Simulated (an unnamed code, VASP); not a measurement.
# BeTe: VASP beside the unnamed code, part 2 of 2

Aim: how closely do two programs agree when they are given the same cell, functional and k mesh? The cell is generated by rule, not measured, and may not be a known phase. Of the first pair: The structure shown is the start of the unnamed-code relaxation below; VASP solves that cell, so the two are compared at the walk's first step.

VASP 6.6.1 and the unnamed code.

So far: Set-up; the unnamed code: relaxation, LDA; VASP: single point, LDA, start cell, pair 1.

## Step 3: VASP: single point, LDA, start cell, pair 1 (continued)

Level of this step: VASP Kohn-Sham DFT of a periodic cell, LDA, VASP PAW LDA potentials, recommended; plane waves and PAW (Be, Te); invented cell (VASP).

Numbers of over 12 decimals in the logs are rounded to 6 here.

OUTCAR, selected parts (step 3):

```text
 ion  position               nearest neighbor table
   1  0.000  0.000  0.000-   4 2.43   6 2.48   6 2.48   6 2.48
   2  0.333  0.667  0.333-   5 2.43   4 2.48   4 2.48   4 2.48
   3  0.667  0.333  0.667-   6 2.43   5 2.48   5 2.48   5 2.48
   4  0.000  0.000  0.250-   1 2.43   2 2.48   2 2.48   2 2.48
   5  0.333  0.667  0.583-   2 2.43   3 2.48   3 2.48   3 2.48
   6  0.667  0.333  0.917-   3 2.43   1 2.48   1 2.48   1 2.48

   3 primitive cells build up your supercell.

   3 primitive cells build up your supercell.

----------------------------------------------------------------------------------------

  volume of cell :      46.1626

  direct lattice vectors                    reciprocal lattice vectors
     2.029500000  1.171732372 -3.235352555     0.246366100  0.142239534 -0.103028442
     0.000000000 -2.343464743 -3.235352554     0.000000000 -0.284479068 -0.103028442
    -2.029500000  1.171732371 -3.235352554    -0.246366100  0.142239534 -0.103028442

 Following reciprocal coordinates:
            Coordinates               Weight
  0.000000  0.000000  0.000000      1.000000
  0.166667  0.000000  0.000000      6.000000
  0.333333  0.000000  0.000000      6.000000
  0.500000 -0.000000  0.000000      3.000000
  0.166667  0.166667  0.000000      6.000000
  0.333333  0.166667  0.000000     12.000000
  0.333333  0.333333  0.000000      2.000000
  0.000000  0.000000  0.250000      2.000000
  0.166667  0.000000  0.250000      6.000000
  0.000000  0.166667  0.250000      6.000000
[...]
11       2.8732      2.00000
     12       3.0380      2.00000
     13       7.9691      0.00000
     14       7.9897      0.00000
     15       8.6028      0.00000
     16       8.6964      0.00000
     17       9.4129      0.00000
     18       9.6343      0.00000
     19       9.9510      0.00000
     20      10.4983      0.00000
     21      11.4263      0.00000

 k-point    16 :      -0.1667    0.5000    0.2500
  band No.  band energies     occupation
      1      -6.3459      2.00000
      2      -6.0201      2.00000
      3      -5.9033      2.00000
      4      -0.1529      2.00000
      5       0.0378      2.00000
      6       0.0445      2.00000
      7       1.0730      2.00000
      8       1.6008      2.00000
      9       2.1385      2.00000
     10       2.3217      2.00000
     11       2.4050      2.00000
     12       3.4584      2.00000
     13       7.2530      0.00000
     14       8.3428      0.00000
     15       8.5280      0.00000
     16       8.8469      0.00000
     17       9.3848      0.00000
     18       9.5723      0.00000
     19       9.8491      0.00000
     20      11.1384      0.00000
     21      11.4099      0.00000

 k-point    17 :       0.3333    0.3333    0.2500
  band No.  band energies     occupation
      1      -5.9578      2.00000
      2      -5.9578      2.00000
      3      -5.9578      2.00000
      4      -0.0035      2.00000
      5      -0.0035      2.00000
      6      -0.0035      2.00000
      7       1.0173      2.00000
      8       1.0173      2.00000
      9       1.0173      2.00000
     10       2.5625      2.00000
     11       2.5625      2.00000
     12       2.5625      2.00000
     13       8.0987      0.00000
     14       8.0987      0.00000
     15       8.0987      0.00000
     16      10.6542      0.00000
     17      10.6542      0.00000
     18      10.6542      0.00000
     19      11.0843      0.00000
     20      11.0843      0.00000
     21      11.0843      0.00000

 k-point    18 :       0.0000    0.0000    0.5000
  band No.  band energies     occupation
      1      -7.2738      2.00000
      2      -7.2738      2.00000
      3      -6.1971      2.00000
      4      -0.7587      2.00000
      5       2.7220      2.00000
      6       2.7220      2.00000
      7       3.3966      2.00000
      8       3.3966      2.00000
      9       4.1623      2.00000
     10       4.1623      2.00000
     11       4.1623      2.00000
     12       4.1623      2.00000
     13       7.3700      0.00000
     14       7.7995      0.00000
     15       7.7995      0.00000
     16       8.6535      0.00000
     17       8.6535      0.00000
     18       8.6535      0.00000
     19       8.6535      0.00000
     20       9.0712      0.00000
     21       9.0712      0.00000

------------------------ aborting loop because EDIFF is reached ----------------------------------------

  FORCE on cell =-STRESS in cart. coord.  units (eV):
  Direction    XX          YY          ZZ          XY          YZ          ZX
  --------------------------------------------------------------------------------------
  augment   -81.00672   -81.00670   -81.17501     0.00002    -0.00000     0.00000
  -------------------------------------------------------------------------------------
  Total       -4.0521297     -4.0521297     -1.8371031      0.0000000      0.0000000      0.0000000
  in kB      -46.8794301    -46.8794301    -21.2536007      0.0000000      0.0000000      0.0000000
  external PRESSURE =     -38.3374870 kB  Pullay stress =       0.0000000 kB

 VOLUME and BASIS-vectors are now :
 -----------------------------------------------------------------------------
  energy-cutoff  :      520.00
  volume of cell :      138.49
      direct lattice vectors                 reciprocal lattice vectors
     4.059000000  0.000000000  0.000000000     0.246366100  0.142239534  0.000000000
    -2.029500000  3.515197114  0.000000000     0.000000000  0.284479068  0.000000000
     0.000000000  0.000000000  9.706057664     0.000000000  0.000000000  0.103028442

 POSITION                                       TOTAL-FORCE (eV/Angst)
 -----------------------------------------------------------------------------------
      0.00000      0.00000      0.00000        -0.000000      0.000000     -0.108721
     -0.00000      2.34346      3.23535        -0.000000      0.000000     -0.108721
      2.02950      1.17173      6.47071        -0.000000      0.000000     -0.108721
      0.00000      0.00000      2.42651         0.000000     -0.000000      0.108721
     -0.00000      2.34346      5.66187         0.000000     -0.000000      0.108721
      2.02950      1.17173      8.89722         0.000000      0.000000      0.108721
 -----------------------------------------------------------------------------------
    total drift:                               -0.000000      0.000000      0.000635

  FREE ENERGIE OF THE ION-ELECTRON SYSTEM (eV)
  ---------------------------------------------------
  free  energy   TOTEN  =       -26.0343474965 eV

  energy  without entropy=      -26.0343474965  energy(sigma->0) =      -26.03434750

[... 6 further parts left out ...]
```

The run ends at a pressure of -3.83 GPa, with forces up to 0.11 eV/Å.

## Step 4: Side by side

Known differences besides the potentials themselves: the two LDA forms differ slightly; fixed occupations in the unnamed code, narrow Gaussian smearing in VASP; the data sets hold 54 valence electrons in the unnamed code (on its default PAW (the set named soft_2) files) and 24 in VASP; the cutoff is 420 eV in the unnamed code and 520 eV in VASP; VASP's log shows a relativistic correction to its local exchange, the unnamed code's none. Total energies have different zeros and are not compared.

Forces (eV/Å; atoms numbered as in POSCAR):

| atom | unnamed code x, y, z | VASP x, y, z |
| --- | --- | --- |
| Be1 | 0.000, 0.000, -0.105 | 0.000, 0.000, -0.109 |
| Be2 | 0.000, 0.000, -0.105 | 0.000, 0.000, -0.109 |
| Be3 | 0.000, 0.000, -0.105 | 0.000, 0.000, -0.109 |
| Te4 | 0.000, 0.000, 0.105 | 0.000, 0.000, 0.109 |
| Te5 | 0.000, 0.000, 0.105 | 0.000, 0.000, 0.109 |
| Te6 | 0.000, 0.000, 0.105 | 0.000, 0.000, 0.109 |

The forces differ by 2.2 meV/Å r.m.s., which is 3.5 % of the r.m.s. force of 0.063 eV/Å (both taken over all components).

## Step 5: unnamed code: relaxation, LDA

This run makes the geometry at which the two programs are then compared. The cell compared in this pair holds 135.39 Å³, against 138.49 Å³ for the pair before.

The structure compared here is the end of the unnamed-code relaxation.

This is the run of step 2 again, met here at its other cell.

## Step 6: VASP: single point, LDA, cell relaxed in part, pair 2

The same cell, functional (in two slightly different forms) and mesh now go to VASP, with its own data sets.

Contents of INCAR:

```
PREC     = Accurate       # precision mode
ENCUT    = 520            # plane-wave cutoff, eV
EDIFF    = 1E-6           # SCF threshold, eV
ISMEAR   = 0              # smearing method
SIGMA    = 0.01           # smearing width, eV
LREAL    = False          # projectors in reciprocal space
LASPH    = True           # aspherical terms in the spheres
NELM     = 80             # most SCF steps
ALGO     = Normal         # electronic algorithm
ISIF     = 2              # what is computed and relaxed
LWAVE    = False          # write WAVECAR
LCHARG   = False          # write CHGCAR
NBANDS   = 21             # bands
```

Contents of POSCAR:

```
BeTe
1.0
    4.0590000000      0.0000000000      0.0000000000
   -2.0295000000      3.5151971140      0.0000000000
    0.0000000000      0.0000000000      9.4890793457
Be Te
3 3
Direct
    0.0000000000      0.0000000000     -0.0018968751
    0.3333333333      0.6666666667      0.3314364582
    0.6666666667      0.3333333333      0.6647697915
    0.0000000000      0.0000000000      0.2518968751
    0.3333333333      0.6666666667      0.5852302085
    0.6666666667      0.3333333333      0.9185635418
```

Contents of KPOINTS:

```
regular mesh
0
Gamma
  6 6 4
```

PAW data sets: Be and Te (LDA family, release 64).

Command:

```console
> mpirun -np 1 vasp_std > vasp.out
```

The program printed:

```text
[... set-up lines as in an earlier step ...]
 entering main loop
N       E                     dE             d eps       ncg     rms          rms(c)
DAV:   1     0.797252689734E+02    0.79725E+02   -0.88827E+03  1008   0.924E+02
DAV:   2    -0.198018597460E+02   -0.99527E+02   -0.94777E+02  1267   0.140E+02
DAV:   3    -0.264522528724E+02   -0.66504E+01   -0.66140E+01  1298   0.380E+01
DAV:   4    -0.265734017601E+02   -0.12115E+00   -0.12109E+00  1418   0.563E+00
[...]
DAV:  10    -0.260589310014E+02   -0.40392E-04   -0.32364E-05  1373   0.305E-02    0.224E-02
DAV:  11    -0.260589386760E+02   -0.76746E-05   -0.53214E-06  1303   0.115E-02    0.559E-03
DAV:  12    -0.260589386055E+02    0.70521E-07   -0.95571E-07   827   0.433E-03
   1 F= -.26058939E+02 E0= -.26058939E+02  d E =-.358542E-14
```

Parts of OUTCAR (step 6):

```text
 POSITION                                       TOTAL-FORCE (eV/Angst)
 -----------------------------------------------------------------------------------
      0.00000      0.00000      9.47108         0.000000     -0.000000     -0.004977
     -0.00000      2.34346      3.14503         0.000000     -0.000000     -0.004977
      2.02950      1.17173      6.30805         0.000000     -0.000000     -0.004977
      0.00000      0.00000      2.39027        -0.000000      0.000000      0.004977
     -0.00000      2.34346      5.55330        -0.000000      0.000000      0.004977
      2.02950      1.17173      8.71632        -0.000000     -0.000000      0.004977
 -----------------------------------------------------------------------------------
    total drift:                               -0.000001      0.000000      0.000292

  FREE ENERGIE OF THE ION-ELECTRON SYSTEM (eV)
  ---------------------------------------------------
  free  energy   TOTEN  =       -26.0589386055 eV

  energy  without entropy=      -26.0589386055  energy(sigma->0) =      -26.05893861
```

The run ends at a pressure of -2.70 GPa, with forces up to 0.0050 eV/Å.

## Step 7: Comparison

What differs besides the data sets and the points named for the pairs above, as far as they apply: the data sets hold 54 valence electrons in the unnamed code (on its default PAW (the set named soft_2) files) and 24 in VASP; the unnamed code's pressure holds a Pulay correction, VASP's none. Total energies have different zeros and are not compared.

The two programs side by side:

| quantity | unnamed code | VASP | difference |
| --- | --- | --- | --- |
| pressure (GPa) | -2.92 | -2.70 | -0.22 |
| gap on the k mesh (eV) | 1.648 | 1.630 | +0.018 |

The largest component of a force difference here is 5 meV/Å. A gap on the mesh is an upper bound, since the band edges may lie between its points.

## Step 8: Outcome

| Property | Result |
| --- | --- |
| r.m.s. force difference (single point, LDA, start cell, pair 1) | 2.2 meV/Å |
| difference in gap on the k mesh (single point, LDA, cell relaxed in part, pair 2) | 0.018 eV |

**Reading.** The difference in gap on the k mesh is 0.018 eV (single point, LDA, cell relaxed in part, pair 2), within the 0.08 eV picked in this series as the mark of a large difference. The data sets hold unlike numbers of valence electrons (54 in the unnamed code and 24 in VASP), so part of the differences may come from the potentials. Such differences can come from data sets, numerical settings and the points named under the comparisons, not from the functional's error against experiment.

[Lines on the potential files, build, host, timing and source positions are cut from VASP's logs without a mark.]

[Logs are printed without paths, hosts, clocks, repeated set-up lines and the standing remarks that a program may print on its own settings, such as how far it seeks lower states.]

[Hosts, paths, dates, database ids (printed as entryN), source tags and the programs' standing remarks are cut or masked in the printed files.]

[VASP runs that did not converge can be left out without a line of their own.]
